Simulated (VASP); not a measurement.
Consider the following.

```
Mg2Si
1.0
    0.00000     3.16078     3.22400
    3.16078     0.00000     3.22400
    3.16078     3.16078     0.00000
Mg Si
2 1
Cartesian
  1.58039   1.58039   1.61200
  4.74117   4.74117   4.83599
  0.00000   0.00000   0.00000
```

Calculation: PBEsol GGA, VASP's PBE PAW potentials (set 64) (plane waves; VASP). Numerical set-up: 480 eV cut-off, 6×6×6 Γ-centred mesh, Gaussian smearing of 0.050 eV, potentials Mg Si.

Problem. Give the stress tensor in GPa (positive for a compressed cell).

Solution. 
```
-0.42   0.00   0.00
 0.00  -0.42   0.00
 0.00   0.00  -2.23
```
The pressure is its mean diagonal, -1.02 GPa.

The compound is Mg2Si in the antifluorite structure. This cell was strained or had an atom moved on purpose.
